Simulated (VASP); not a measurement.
# Germanene and its bilayer, part 3 of 5

What are the lattice, gap and band positions of germanene, and what does a second sheet change?

VASP 6.6.1, plane waves and PAW; the level of theory is named at each step.

So far. Step 6 (The slab in a field, field 0.1): Energy at zero smearing: -8.32247 eV.

## Step 7: With spin-orbit coupling

This step: PBE with D3(BJ), spin-orbit coupling; plane waves and PAW (Ge) (VASP 6.6.1).

For heavy elements spin-orbit coupling shifts the highest filled levels.

INCAR reads:

```
SYSTEM = Ge
PREC = Normal
ENCUT = 350
EDIFF = 1E-06
NELM = 120
ISMEAR = 0
SIGMA = 0.03
LREAL = .FALSE.
ALGO = Fast
GGA = PE
IVDW = 12
LNONCOLLINEAR = .TRUE.
MAGMOM = 0 0 0 0 0 0
NBANDS = 20
GGA_COMPAT = .FALSE.
LASPH = .TRUE.
LSORBIT = .TRUE.
LWAVE = .FALSE.
LCHARG = .FALSE.
KPAR = 4
IDIPOL = 3
LDIPOL = .TRUE.
DIPOL = 0.5 0.5 0.5
```

POSCAR reads:

```
Ge
1.0
    4.0367434961      0.0000000000      0.0000000000
   -2.0183717481      3.4959224162      0.0000000000
    0.0000000000      0.0000000000     22.0000000000
Ge
2
Direct
    0.3333333333      0.6666666667      0.4841343359
    0.6666666667      0.3333333333      0.5158656641
```

KPOINTS reads:

```
Automatic mesh
0
Gamma
9 9 1
0 0 0
```

KPOINTS_OPT reads:

```
Line mode
14
Line-mode
Reciprocal
  0.00000000   0.00000000   0.00000000 GAMMA
  0.50000000   0.00000000   0.00000000 M

  0.50000000   0.00000000   0.00000000 M
  0.33333333   0.33333333   0.00000000 K

  0.33333333   0.33333333   0.00000000 K
  0.00000000   0.00000000   0.00000000 GAMMA
```

Potentials, in the order of the species: Ge (PBE family, release 64).

Run with:

```bash
$ mpirun -np 4 vasp_ncl
```

What it wrote:

```text
[... set-up lines as in an earlier step ...]
 entering main loop
       N       E                     dE             d eps       ncg     rms          rms(c)
DAV:   1     0.388377854690E+02    0.38838E+02   -0.15071E+03   480   0.359E+02
DAV:   2    -0.328898159941E+01   -0.42127E+02   -0.38458E+02   736   0.790E+01
DAV:   3    -0.807391325357E+01   -0.47849E+01   -0.47298E+01   600   0.314E+01
DAV:   4    -0.819040486170E+01   -0.11649E+00   -0.11619E+00   720   0.607E+00
DAV:   5    -0.819292661827E+01   -0.25218E-02   -0.25194E-02   644   0.874E-01    0.273E+00
RMM:   6    -0.810048415815E+01    0.92442E-01   -0.41269E-02   567   0.947E-01    0.165E+00
RMM:   7    -0.803658710146E+01    0.63897E-01   -0.12033E-01   625   0.168E+00    0.225E-01
RMM:   8    -0.803651419358E+01    0.72908E-04   -0.65300E-03   650   0.556E-01    0.140E-01
RMM:   9    -0.803290888491E+01    0.36053E-02   -0.20362E-03   641   0.285E-01    0.587E-02
RMM:  10    -0.803292018068E+01   -0.11296E-04   -0.53961E-04   675   0.130E-01    0.436E-02
RMM:  11    -0.803345468303E+01   -0.53450E-03   -0.71974E-04   644   0.108E-01    0.293E-02
RMM:  12    -0.803385617031E+01   -0.40149E-03   -0.34054E-04   663   0.758E-02    0.223E-02
RMM:  13    -0.803460263124E+01   -0.74646E-03   -0.54674E-05   688   0.383E-02    0.962E-03
RMM:  14    -0.803474947126E+01   -0.14684E-03   -0.26536E-05   696   0.231E-02    0.975E-03
RMM:  15    -0.803497583573E+01   -0.22636E-03   -0.17340E-05   678   0.160E-02    0.362E-03
RMM:  16    -0.803506500491E+01   -0.89169E-04   -0.92462E-06   659   0.105E-02    0.209E-03
RMM:  17    -0.803508357588E+01   -0.18571E-04   -0.12427E-06   613   0.406E-03    0.919E-04
RMM:  18    -0.803512050383E+01   -0.36928E-04   -0.23575E-06   626   0.451E-03    0.423E-04
RMM:  19    -0.803512116712E+01   -0.66328E-06   -0.17874E-07   544   0.137E-03
   1 F= -.83414144E+01 E0= -.83410595E+01  d E =-.709755E-03  mag=    -0.0000     0.0000    -0.0000
 Start KPOINTS_OPT (optional k-point list driver)
k-point batch [1-12\42]
       N       E                     dE             ncg
DAV:   1    -0.284140180519E+03   -0.10917E+04      480
DAV:   2    -0.692246990476E+03   -0.40811E+03      768
DAV:   3    -0.750972758688E+03   -0.58726E+02      596
DAV:   4    -0.752336049104E+03   -0.13633E+01      696
DAV:   5    -0.752373668633E+03   -0.37620E-01      632
DAV:   6    -0.752375459223E+03   -0.17906E-02      672
DAV:   7    -0.752375538696E+03   -0.79473E-04      620
DAV:   8    -0.752375543767E+03   -0.50709E-05      676
DAV:   9    -0.752375544019E+03   -0.25149E-06      492
[...]
k-point batch [37-42\42]
       N       E                     dE             ncg
DAV:   1     0.741947498139E+03   -0.27395E+03      240
DAV:   2     0.564056883980E+03   -0.17789E+03      380
DAV:   3     0.535738190072E+03   -0.28319E+02      340
DAV:   4     0.535059146833E+03   -0.67904E+00      328
DAV:   5     0.535046423059E+03   -0.12724E-01      312
DAV:   6     0.535045805130E+03   -0.61793E-03      344
DAV:   7     0.535045782318E+03   -0.22812E-04      324
DAV:   8     0.535045781007E+03   -0.13105E-05      304
DAV:   9     0.535045780958E+03   -0.49208E-07      220
```

Elapsed: 51 s, on 4 MPI ranks of Intel Xeon Platinum 8259CL at 2.50GHz (Skylake/Cascade Lake), shared host; peak memory 1.8 GiB.

OUTCAR, selected parts (step 7):

```text
   k-points           NKPTS =     12   k-points in BZ     NKDIM =     12   number of bands    NBANDS=     20

   NELECT =       8.0000    total number of electrons

 dipolmoment           0.000000      0.000000     -0.000000 electrons x Angstroem

 E-fermi :  -3.3100

 k-point     1 :       0.0000    0.0000    0.0000
  band No.  band energies     occupation
    ...
      4      -6.8354      1.00000
      5      -3.8299      1.00000
      6      -3.8299      1.00000
      7      -3.6353      1.00000
      8      -3.6353      1.00000
      9      -2.7481      0.00000
     10      -2.7481      0.00000
     11      -1.0239      0.00000
     12      -1.0239      0.00000
     13       0.5147      0.00000
    ...

 Edisp (eV)   -0.30629

  Total      -0.03639    -0.03639    -0.00604     0.00000    -0.00000     0.00000
  in kB      -0.18778    -0.18778    -0.03118     0.00000    -0.00000     0.00000
  external pressure =       -0.14 kB  Pullay stress =        0.00 kB

 POSITION                                       TOTAL-FORCE (eV/Angst)
 -----------------------------------------------------------------------------------
     -0.00000      2.33061     10.65096        -0.000000      0.000000      0.001134
      2.01837      1.16531     11.34904         0.000000     -0.000000     -0.001134
 -----------------------------------------------------------------------------------
    total drift:                               -0.000000      0.000000      0.000000

  FREE ENERGIE OF THE ION-ELECTRON SYSTEM (eV)
  ---------------------------------------------------
  free  energy   TOTEN  =        -8.3414144048 eV

  energy  without entropy=       -8.3407046499  energy(sigma->0) =       -8.34105953

 Spin-Orbit-Coupling matrix elements
 Ion:    1  E_soc:     -0.0131091
 Ion:    2  E_soc:     -0.0131091

[... 8 parts as in an earlier step ...]

[... 8 further parts left out ...]
```

LASPH is switched on together with spin-orbit coupling, so the change from the scalar run holds both.

Numbers from this step:

```yaml
electronic_cycles: 19
free_energy_toten: -8.341 eV
energy_at_zero_smearing: -8.341 eV
fermi_energy: -3.31 eV
metallic: no
least_gap_on_mesh_and_path: 0.02410 eV
least_direct_gap_on_mesh_and_path: 0.0242 eV
dipole_moment: 0, 0, 0 e·Å
```

On-site spin-orbit energy by atom:

| atom | on-site spin-orbit energy (eV) |
| --- | --- |
| Ge1 | -0.0131 |
| Ge2 | -0.0131 |

Electronic bands along the path, in eV, zero at the valence-band top; v1 is the highest filled band, c1 the lowest empty one:

| point | v4 | v3 | v2 | v1 | c1 | c2 | c3 | c4 |
| --- | --- | --- | --- | --- | --- | --- | --- | --- |
| Γ | -0.51 | -0.51 | -0.31 | -0.31 | 0.57 | 0.57 | 2.30 | 2.30 |
| 0.54 of the way | -2.04 | -2.04 | -1.42 | -1.42 | 1.70 | 1.70 | 2.35 | 2.35 |
| M | -1.95 | -1.95 | -1.15 | -1.15 | 0.70 | 0.70 | 1.68 | 1.68 |
| 0.46 of the way | -2.94 | -2.94 | -0.75 | -0.75 | 0.61 | 0.61 | 3.17 | 3.17 |
| K | -3.68 | -3.68 | 0.00 | 0.00 | 0.02 | 0.02 | 4.39 | 4.39 |
| 0.54 of the way | -1.99 | -1.99 | -1.85 | -1.85 | 2.18 | 2.18 | 3.21 | 3.21 |
| Γ | -0.51 | -0.51 | -0.31 | -0.31 | 0.57 | 0.57 | 2.30 | 2.30 |

## Step 8: A rigid stacking

This step: PBE with D3(BJ); plane waves and PAW (Ge) (VASP 6.6.1).

System of this step: bilayer of germanene. The cell holds 4 atoms: 4 Ge. Its edges and angles: a = 4.037 Å, b = 4.037 Å, c = 21.496 Å, α = 90.0°, β = 90.0°, γ = 120.0°. upper sheet same orientation, shifted by (0.00, 0.00). Vacuum lies along c.

Two rigid sheets are set at a typed distance in several high-symmetry stackings, to find where to start. The upper sheet is shifted or turned in the plane and never flipped over.

INCAR reads:

```
SYSTEM = Ge
PREC = Normal
ENCUT = 350
EDIFF = 1E-05
NELM = 120
ISMEAR = 0
SIGMA = 0.03
LREAL = .FALSE.
ALGO = Fast
GGA = PE
IVDW = 12
NBANDS = 14
LORBIT = 11
LWAVE = .FALSE.
LCHARG = .FALSE.
KPAR = 4
IDIPOL = 3
LDIPOL = .TRUE.
DIPOL = 0.5 0.5 0.5
```

POSCAR reads:

```
Ge
1.0
    4.0367434961      0.0000000000      0.0000000000
   -2.0183717481      3.4959224162      0.0000000000
    0.0000000000      0.0000000000     21.4961784408
Ge
4
Direct
    0.3333333300      0.6666666700      0.3954191200
    0.6666666700      0.3333333300      0.4278941600
    0.3333333300      0.6666666700      0.5721058400
    0.6666666700      0.3333333300      0.6045808800
```

KPOINTS is that of step 7.

Run with:

```bash
$ mpirun -np 4 vasp_std
```

What it wrote:

```text
[banner, memory and clock lines left out]
running    4 mpi-ranks, on    1 nodes
 distrk:  each k-point on    1 cores,    4 groups
 distr:  one band on    1 cores,    1 groups

 POSCAR found type information on POSCAR Ge
 POSCAR found :  1 types and       4 ions
 LDA part: xc-table for (Slater+PW92), standard interpolation
 POSCAR, INCAR and KPOINTS ok, starting setup
 FFT: planning ... GRIDC
 FFT: planning ... GRID_SOFT
 FFT: planning ... GRID
 WAVECAR not read
 entering main loop
       N       E                     dE             d eps       ncg     rms          rms(c)
DAV:   1     0.695229830631E+02    0.69523E+02   -0.37112E+03   336   0.571E+02
DAV:   2    -0.901461691937E+01   -0.78538E+02   -0.73934E+02   512   0.113E+02
DAV:   3    -0.161142308366E+02   -0.70996E+01   -0.69884E+01   420   0.400E+01
DAV:   4    -0.162793175203E+02   -0.16509E+00   -0.16475E+00   446   0.722E+00
DAV:   5    -0.162834677566E+02   -0.41502E-02   -0.41488E-02   468   0.112E+00    0.382E+00
RMM:   6    -0.161235833644E+02    0.15988E+00   -0.82428E-02   354   0.135E+00    0.229E+00
RMM:   7    -0.160345127145E+02    0.89071E-01   -0.21297E-01   398   0.225E+00    0.204E-01
RMM:   8    -0.160349180057E+02   -0.40529E-03   -0.14005E-02   405   0.743E-01    0.131E-01
RMM:   9    -0.160337428739E+02    0.11751E-02   -0.41831E-03   413   0.356E-01    0.376E-02
RMM:  10    -0.160338432682E+02   -0.10039E-03   -0.10917E-03   442   0.156E-01    0.294E-02
RMM:  11    -0.160342078066E+02   -0.36454E-03   -0.87556E-04   415   0.105E-01    0.197E-02
RMM:  12    -0.160343938584E+02   -0.18605E-03   -0.14054E-04   402   0.495E-02    0.110E-02
RMM:  13    -0.160348415076E+02   -0.44765E-03   -0.81941E-05   367   0.418E-02    0.656E-03
RMM:  14    -0.160348442156E+02   -0.27080E-05   -0.13811E-05   335   0.152E-02
   1 F= -.16932060E+02 E0= -.16931937E+02  d E =-.245265E-03
```

It took 5.6 s on 4 MPI ranks; peak memory 0.71 GiB; 20 s of CPU time.

Parts of OUTCAR (step 8):

```text
   k-points           NKPTS =     12   k-points in BZ     NKDIM =     12   number of bands    NBANDS=     14

   ENCUT  =  350.0 eV  25.72 Ry    5.07 a.u.   6.16  6.16 32.79*2*pi/ulx,y,z

   NELECT =      16.0000    total number of electrons

 E-fermi :  -2.2861

 k-point     1 :       0.0000    0.0000    0.0000
  band No.  band energies     occupation
    ...
      4      -4.9814      2.00000
      5      -2.7762      2.00000
      6      -2.7762      2.00000
      7      -2.5129      2.00000
      8      -2.5129      2.00000
      9      -1.7143      0.00000
     10      -1.6986      0.00000
     11       0.1209      0.00000
     12       1.5007      0.00000
     13       1.5016      0.00000
    ...

 Edisp (eV)   -0.89722

  Total       0.41345     0.41345    -0.92421    -0.00000     0.00000     0.00000
  in kB       2.18365     2.18365    -4.88123    -0.00000     0.00000     0.00000
  external pressure =       -0.17 kB  Pullay stress =        0.00 kB

 POSITION                                       TOTAL-FORCE (eV/Angst)
 -----------------------------------------------------------------------------------
     -0.00000      2.33061      8.50000         0.000000     -0.000000     -0.113963
      2.01837      1.16531      9.19809         0.000000      0.000000      0.460305
     -0.00000      2.33061     12.29809        -0.000000     -0.000000     -0.460305
      2.01837      1.16531     12.99618         0.000000      0.000000      0.113963
 -----------------------------------------------------------------------------------
    total drift:                                0.000000     -0.000000     -0.000000

  FREE ENERGIE OF THE ION-ELECTRON SYSTEM (eV)
  ---------------------------------------------------
  free  energy   TOTEN  =       -16.9320598019 eV

  energy  without entropy=      -16.9318145374  energy(sigma->0) =      -16.93193717

 vacuum level on the upper side and lower side of the slab         1.993         1.993

[... 2 parts as in an earlier step ...]

[... 14 further parts left out ...]
```

The gap is read on the k-mesh alone, so it is an upper bound where the band edges lie off the mesh.

Numbers from this step:

- electronic cycles: 14
- electrons: 16
- free energy (TOTEN): -16.93 eV
- energy at zero smearing: -16.93 eV
- Fermi energy: -2.286 eV
- gap on the k-mesh: 0.09800 eV
- least direct gap on the k-mesh: 0.1631 eV

Force by atom:

| atom | x (eV/Å) | y (eV/Å) | z (eV/Å) | size |
| --- | --- | --- | --- | --- |
| Ge1 | 0.000 | 0.000 | -0.114 | 0.114 |
| Ge2 | 0.000 | 0.000 | 0.460 | 0.460 |
| Ge3 | 0.000 | 0.000 | -0.460 | 0.460 |
| Ge4 | 0.000 | 0.000 | 0.114 | 0.114 |

Energy at zero smearing: -16.93194 eV.

## Step 9: A rigid stacking

INCAR is that of step 8.

Edit POSCAR of step 8 so:

```diff
@@ -10,3 +10,3 @@
     0.6666666700      0.3333333300      0.4278941600
-    0.3333333300      0.6666666700      0.5721058400
-    0.6666666700      0.3333333300      0.6045808800
+    0.6666666700      0.3333333300      0.5721058400
+    0.0000000000      1.0000000000      0.6045808800
```

KPOINTS is that of step 8.

Run with:

```bash
$ mpirun -np 4 vasp_std
```

What it wrote:

```text
[... set-up lines as in an earlier step ...]
 entering main loop
       N       E                     dE             d eps       ncg     rms          rms(c)
DAV:   1     0.693346847926E+02    0.69335E+02   -0.37147E+03   336   0.571E+02
DAV:   2    -0.935840564960E+01   -0.78693E+02   -0.74106E+02   516   0.114E+02
DAV:   3    -0.164448081284E+02   -0.70864E+01   -0.69747E+01   444   0.397E+01
DAV:   4    -0.166037217719E+02   -0.15891E+00   -0.15858E+00   464   0.722E+00
[...]
RMM:  17    -0.163599724326E+02   -0.11959E-04   -0.58426E-07   197   0.408E-03    0.389E-04
RMM:  18    -0.163599875858E+02   -0.15153E-04   -0.13163E-06   211   0.462E-03    0.369E-04
RMM:  19    -0.163599894497E+02   -0.18639E-05   -0.13278E-07   142   0.344E-03
   1 F= -.17240222E+02 E0= -.17239804E+02  d E =-.835836E-03
```

Run time: 6.8 s. Hardware: 4 MPI ranks; peak memory 0.71 GiB; 25 s of CPU time.

OUTCAR, selected parts (step 9):

```text
 Edisp (eV)   -0.88023

  Total       0.43137     0.43137    -1.00702    -0.00000    -0.00000    -0.00000
  in kB       2.27827     2.27827    -5.31858    -0.00000    -0.00000    -0.00000
  external pressure =       -0.25 kB  Pullay stress =        0.00 kB

 POSITION                                       TOTAL-FORCE (eV/Angst)
 -----------------------------------------------------------------------------------
     -0.00000      2.33061      8.50000         0.000000     -0.000000     -0.107443
      2.01837      1.16531      9.19809         0.000000     -0.000000      0.474998
      2.01837      1.16531     12.29809        -0.000000      0.000000     -0.474998
      0.00000      0.00000     12.99618        -0.000000      0.000000      0.107443
 -----------------------------------------------------------------------------------
    total drift:                               -0.000002      0.000001      0.000001

  FREE ENERGIE OF THE ION-ELECTRON SYSTEM (eV)
  ---------------------------------------------------
  free  energy   TOTEN  =       -17.2402219634 eV

  energy  without entropy=      -17.2393861270  energy(sigma->0) =      -17.23980405

[... 2 parts as in an earlier step ...]

[... 1 further part left out ...]
[key lines of the parts left out:]
E-fermi :  -2.1907
```

Energy at zero smearing: -17.23980 eV.

## Step 10: A rigid stacking

INCAR is that of step 9.

Edit POSCAR of step 9 so:

```diff
@@ -10,3 +10,3 @@
     0.6666666700      0.3333333300      0.4278941600
-    0.6666666700      0.3333333300      0.5721058400
-    0.0000000000      1.0000000000      0.6045808800
+    1.0000000000      0.0000000000      0.5721058400
+    0.3333333300      0.6666666700      0.6045808800
```

KPOINTS is that of step 9.

Run with:

```bash
$ mpirun -np 4 vasp_std
```

What it wrote:

```text
[... set-up lines as in an earlier step ...]
 entering main loop
       N       E                     dE             d eps       ncg     rms          rms(c)
DAV:   1     0.702401389563E+02    0.70240E+02   -0.37070E+03   336   0.571E+02
DAV:   2    -0.888813116585E+01   -0.79128E+02   -0.73442E+02   494   0.113E+02
DAV:   3    -0.161494907631E+02   -0.72614E+01   -0.71444E+01   456   0.403E+01
DAV:   4    -0.163272238991E+02   -0.17773E+00   -0.17742E+00   444   0.746E+00
[...]
RMM:  14    -0.160663554772E+02   -0.46615E-04   -0.14329E-05   334   0.152E-02    0.229E-03
RMM:  15    -0.160663907532E+02   -0.35276E-04   -0.89234E-06   328   0.103E-02    0.115E-03
RMM:  16    -0.160663989470E+02   -0.81937E-05   -0.19398E-06   230   0.550E-03
   1 F= -.16970750E+02 E0= -.16970332E+02  d E =-.835836E-03
```

It took 6 s on 4 MPI ranks; peak memory 0.73 GiB; 22 s of CPU time.

OUTCAR, selected parts (step 10):

```text
 Edisp (eV)   -0.90435

  Total      -0.21148    -0.21148    -0.21847     0.00000     0.00000    -0.00000
  in kB      -1.11693    -1.11693    -1.15385     0.00000     0.00000    -0.00000
  external pressure =       -1.13 kB  Pullay stress =        0.00 kB

 POSITION                                       TOTAL-FORCE (eV/Angst)
 -----------------------------------------------------------------------------------
     -0.00000      2.33061      8.50000         0.000000      0.000000     -0.062315
      2.01837      1.16531      9.19809         0.000000     -0.000000      0.156425
      0.00000      0.00000     12.29809         0.000000      0.000000     -0.156425
     -0.00000      2.33061     12.99618        -0.000000      0.000000      0.062315
 -----------------------------------------------------------------------------------
    total drift:                                0.000002     -0.000001     -0.000001

  FREE ENERGIE OF THE ION-ELECTRON SYSTEM (eV)
  ---------------------------------------------------
  free  energy   TOTEN  =       -16.9707498192 eV

  energy  without entropy=      -16.9699139827  energy(sigma->0) =      -16.97033190

[... 2 parts as in an earlier step ...]

[... 1 further part left out ...]
[key lines of the parts left out:]
E-fermi :  -2.2342
```

Energy at zero smearing: -16.97033 eV.

## Step 11: A rigid stacking

INCAR is that of step 10.

Edit POSCAR of step 10 so:

```diff
@@ -10,3 +10,3 @@
     0.6666666700      0.3333333300      0.4278941600
-    1.0000000000      0.0000000000      0.5721058400
+    0.6666666700      0.3333333300      0.5721058400
     0.3333333300      0.6666666700      0.6045808800
```

KPOINTS is that of step 10.

Run with:

```bash
$ mpirun -np 4 vasp_std
```

What it wrote:

```text
[... set-up lines as in an earlier step ...]
 entering main loop
       N       E                     dE             d eps       ncg     rms          rms(c)
DAV:   1     0.699583314286E+02    0.69958E+02   -0.37158E+03   336   0.571E+02
DAV:   2    -0.902315812027E+01   -0.78981E+02   -0.74318E+02   506   0.114E+02
DAV:   3    -0.162017289913E+02   -0.71786E+01   -0.70616E+01   450   0.402E+01
DAV:   4    -0.163729327205E+02   -0.17120E+00   -0.17074E+00   470   0.731E+00
[...]
RMM:  17    -0.161335482464E+02   -0.11287E-04   -0.39673E-07   180   0.388E-03    0.361E-04
RMM:  18    -0.161335595578E+02   -0.11311E-04   -0.82747E-07   188   0.431E-03    0.343E-04
RMM:  19    -0.161335633353E+02   -0.37775E-05   -0.24932E-07   163   0.358E-03
   1 F= -.17013247E+02 E0= -.17013022E+02  d E =-.448696E-03
```

Elapsed: 6.8 s, on 4 MPI ranks; peak memory 0.72 GiB; 25 s of CPU time.

OUTCAR, selected parts (step 11):

```text
 Edisp (eV)   -0.87968

  Total       0.41711     0.41711    -0.74820    -0.00000    -0.00000    -0.00000
  in kB       2.20296     2.20296    -3.95163    -0.00000    -0.00000    -0.00000
  external pressure =        0.15 kB  Pullay stress =        0.00 kB

 POSITION                                       TOTAL-FORCE (eV/Angst)
 -----------------------------------------------------------------------------------
     -0.00000      2.33061      8.50000         0.000000      0.000000     -0.156890
      2.01837      1.16531      9.19809        -0.000000      0.000000      0.463328
      2.01837      1.16531     12.29809         0.000000      0.000000     -0.463328
     -0.00000      2.33061     12.99618         0.000000      0.000000      0.156890
 -----------------------------------------------------------------------------------
    total drift:                               -0.000000      0.000000     -0.000000

  FREE ENERGIE OF THE ION-ELECTRON SYSTEM (eV)
  ---------------------------------------------------
  free  energy   TOTEN  =       -17.0132466896 eV

  energy  without entropy=      -17.0127979933  energy(sigma->0) =      -17.01302234

[... 2 parts as in an earlier step ...]

[... 1 further part left out ...]
[key lines of the parts left out:]
E-fermi :  -2.2950
```

Energy at zero smearing: -17.01302 eV.

[end of part 3 of 5]

[Lines on the potential files, build, host, timing and source positions are cut from VASP's logs without a mark.]

[Logs are printed without paths, hosts, clocks, repeated set-up lines and the standing remarks that a program may print on its own settings, such as how far it seeks lower states.]

[Hosts, paths, dates, database ids (printed as entryN), source tags and the programs' standing remarks are cut or masked in the printed files.]

[Runs that stopped without an error message from VASP are left out.]

[In band tables of VASP the shares of atoms and orbitals are scaled to a sum of 1 inside the atoms' spheres.]
